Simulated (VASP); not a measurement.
All values below come from r2SCAN meta-GGA, VASP's PBE PAW potentials (set 64) (plane waves; VASP 6.6.1).

VASP input:

### INCAR
```
PREC = Accurate
ENCUT = 400   ! plane-wave cut-off (eV)
NSW = 60
NELM = 100   ! most electronic steps
SYSTEM = As
ISMEAR = 0   ! Gaussian
LWAVE = F
ALGO = Normal   ! blocked Davidson
EDIFF = 1E-6   ! SCF stop (eV)
LREAL = F   ! projection in real space or not
ISIF = 3   ! ions, shape and volume
SIGMA = 0.05   ! width (eV)
LMIXTAU = T
LMAXMIX = 4
LCHARG = F
IBRION = 2   ! conjugate gradients
EDIFFG = -0.01
LASPH = T   ! aspherical one-centre terms
METAGGA = R2SCAN
```

File POSCAR:
```
As
1
    5.0721752318    -1.7973575818     0.4795168918
    5.0721752318     1.7973575818     0.4795168918
    4.1540504625    -0.0000000000     3.4541646956
As
2
Direct
  0.2122847888   0.2122847888   0.2122847888
  0.7877152112   0.7877152112   0.7877152112
```

KPOINTS:
```
Automatic mesh
0
Gamma
8 8 8
0 0 0
```

POTCAR, in this order: As (PBE.64 set). Program: vasp_std.

Output

OSZICAR:
```
       N       E                     dE             d eps       ncg     rms          rms(c)
DAV:   1     0.979807149358E+01    0.97981E+01   -0.37153E+03  1170   0.751E+02
DAV:   2    -0.295730500034E+02   -0.39371E+02   -0.38239E+02  1803   0.116E+02
DAV:   3    -0.310086682231E+02   -0.14356E+01   -0.14342E+01  1389   0.279E+01
DAV:   4    -0.310168250349E+02   -0.81568E-02   -0.81557E-02  1525   0.233E+00
DAV:   5    -0.310168524590E+02   -0.27424E-04   -0.27424E-04  1325   0.121E-01    0.361E+00
DAV:   6    -0.294090403237E+02    0.16078E+01   -0.24704E-01  1193   0.447E+00    0.238E+00
DAV:   7    -0.289606437863E+02    0.44840E+00   -0.36627E-01  1185   0.472E+00    0.441E-01
DAV:   8    -0.293109455656E+02   -0.35030E+00   -0.10419E-01  1180   0.275E+00    0.222E-01
DAV:   9    -0.292988719800E+02    0.12074E-01   -0.14108E-01  1198   0.287E+00    0.104E-01
DAV:  10    -0.293821594357E+02   -0.83287E-01   -0.35074E-02  1177   0.174E+00    0.113E-01
DAV:  11    -0.293967698950E+02   -0.14610E-01   -0.16003E-03  1224   0.393E-01    0.706E-02
DAV:  12    -0.294129255711E+02   -0.16156E-01   -0.75176E-03  1181   0.796E-01    0.245E-02
DAV:  13    -0.294132054523E+02   -0.27988E-03   -0.33669E-04  1235   0.201E-01    0.164E-02
DAV:  14    -0.294132005692E+02    0.48831E-05   -0.41903E-06  1360   0.179E-02    0.175E-02
DAV:  15    -0.294132237309E+02   -0.23162E-04   -0.20110E-05  1223   0.469E-02    0.154E-02
DAV:  16    -0.294132106712E+02    0.13060E-04   -0.28358E-05  1187   0.424E-02    0.118E-02
DAV:  17    -0.294132387230E+02   -0.28052E-04   -0.13872E-05  1170   0.470E-02    0.840E-03
DAV:  18    -0.294132397010E+02   -0.97803E-06   -0.29533E-07   645   0.602E-03
   1 F= -.29413240E+02 E0= -.29413240E+02  d E =-.294132E+02
       N       E                     dE             d eps       ncg     rms          rms(c)
DAV:   1    -0.294133751245E+02   -0.13640E-03   -0.27408E-03  1188   0.346E-01    0.369E-02
DAV:   2    -0.294132866164E+02    0.88508E-04   -0.15112E-04  1294   0.822E-02    0.241E-02
DAV:   3    -0.294132558601E+02    0.30756E-04   -0.17255E-04  1380   0.851E-02    0.574E-03
DAV:   4    -0.294132563153E+02   -0.45520E-06   -0.15203E-05  1208   0.345E-02    0.338E-03
DAV:   5    -0.294132556191E+02    0.69619E-06   -0.37457E-06  1187   0.217E-02
   2 F= -.29413256E+02 E0= -.29413256E+02  d E =-.159181E-04
       N       E                     dE             d eps       ncg     rms          rms(c)
DAV:   1    -0.294132945568E+02   -0.38242E-04   -0.54026E-04  1190   0.157E-01    0.150E-02
DAV:   2    -0.294132823865E+02    0.12170E-04   -0.30369E-05  1256   0.385E-02    0.970E-03
DAV:   3    -0.294132756043E+02    0.67822E-05   -0.36168E-05  1408   0.399E-02    0.256E-03
DAV:   4    -0.294132760132E+02   -0.40890E-06   -0.97123E-06  1181   0.305E-02
   3 F= -.29413276E+02 E0= -.29413276E+02  d E =-.363122E-04
       N       E                     dE             d eps       ncg     rms          rms(c)
DAV:   1    -0.294133076071E+02   -0.32003E-04   -0.10993E-03  1182   0.199E-01    0.164E-02
DAV:   2    -0.294133008723E+02    0.67349E-05   -0.40914E-05  1264   0.477E-02    0.940E-03
DAV:   3    -0.294132966403E+02    0.42319E-05   -0.19402E-05  1353   0.300E-02    0.229E-03
DAV:   4    -0.294132973004E+02   -0.66012E-06   -0.21422E-06   987   0.126E-02
   4 F= -.29413297E+02 E0= -.29413297E+02  d E =-.212873E-04
```

### OUTCAR
```
------------------------ aborting loop because EDIFF is reached ----------------------------------------
  FORCE on cell =-STRESS in cart. coord.  units (eV):
  Direction    XX          YY          ZZ          XY          YZ          ZX
  --------------------------------------------------------------------------------------
  Total        0.0137520      0.0001415      0.0014381      0.0000000      0.0000000      0.0042009
  in kB        0.3946897      0.0040622      0.0412752      0.0000000      0.0000000      0.1205671
  external PRESSURE =       0.1466757 kB  Pullay stress =       0.0000000 kB
  volume of cell :       55.82
      direct lattice vectors                 reciprocal lattice vectors
     5.077940552 -1.796312136  0.481928042     0.111170418 -0.278348061 -0.133872213
     5.077940552  1.796312136  0.481928042     0.111170418  0.278348061 -0.133872213
     4.160349816 -0.000000000  3.454845621    -0.031015071  0.000000000  0.326797105
 POSITION                                       TOTAL-FORCE (eV/Angst)
 -----------------------------------------------------------------------------------
      3.03962     -0.00000      0.93818        -0.006302      0.000000     -0.001945
     11.27661     -0.00000      3.48052         0.006302     -0.000000      0.001945
 -----------------------------------------------------------------------------------
    total drift:                               -0.000000     -0.000000      0.000000
  FREE ENERGIE OF THE ION-ELECTRON SYSTEM (eV)
  ---------------------------------------------------
  free  energy   TOTEN  =       -29.4132973004 eV

  energy  without entropy=      -29.4132973004  energy(sigma->0) =      -29.41329730

 reached required accuracy - stopping structural energy minimisation
```
(Selected blocks of OUTCAR.)

**CONTCAR**
```
As
   1.00000000000000
     5.0779405517604355   -1.7963121361757197    0.4819280416226298
     5.0779405517604355    1.7963121361757197    0.4819280416226298
     4.1603498157630074   -0.0000000000000000    3.4548456206085905
  As
     2
Direct
     0.2123195851860340    0.2123195851860340    0.2123195851860369
     0.7876804148139660    0.7876804148139660    0.7876804148139631
```

### OUTCAR
```
 val. band max:        2.8959177774   @ k =   0.5000   0.5000   0.5000

 cond. band min:       3.3280738063   @ k =   0.3750  -0.0000  -0.0000


 Fermi energy:         3.1210212476

 k-point     1 :       0.0000    0.0000    0.0000
  band No.  band energies     occupation
      1     -12.3207      2.00000
      2      -5.0042      2.00000
      3       0.3805      2.00000
      4       1.7918      2.00000
      5       1.7918      2.00000
      6       4.6980      0.00000
      7       5.7240      0.00000
      8       5.7240      0.00000
      9      11.4215      0.00000

 k-point     2 :       0.1250    0.0000    0.0000
  band No.  band energies     occupation
      1     -12.0985      2.00000
      2      -5.0454      2.00000
      3       0.3145      2.00000
      4       0.5882      2.00000
      5       1.3701      2.00000
      6       4.8903      0.00000
      7       6.1154      0.00000
      8       6.2593      0.00000
      9      10.3134      0.00000

 k-point     3 :       0.2500    0.0000    0.0000
  band No.  band energies     occupation
      1     -11.4474      2.00000
      2      -5.4732      2.00000
      3      -1.2598      2.00000
      4       0.6243      2.00000
      5       1.0252      2.00000
      6       3.7754      0.00000
      7       6.5037      0.00000
      8       6.5354      0.00000
      9       9.8401      0.00000

 k-point     4 :       0.3750   -0.0000   -0.0000
  band No.  band energies     occupation
      1     -10.4494      2.00000
      2      -6.6890      2.00000
      3      -1.5996      2.00000
      4       0.0665      2.00000
      5       1.1292      2.00000
      6       3.3281      0.00000
      7       5.2773      0.00000
      8       6.5388      0.00000
      9       9.1810      0.00000

 k-point     5 :       0.5000    0.0000    0.0000
  band No.  band energies     occupation
      1      -9.6731      2.00000
      2      -7.6541      2.00000
      3      -1.4305      2.00000
...
```

The compound is As in the a7 structure. This run relaxes it. Symmetry was kept, so distortions that lower it aren't found. The start is the result of an earlier pass, in which the layers had already moved apart. The relaxed cell (hexagonal a = 3.59 Å, c = 14.98 Å) has its layers much further apart than real grey arsenic, which is a semimetal. The gap between the band edges above belongs to this expanded structure, not to grey arsenic.
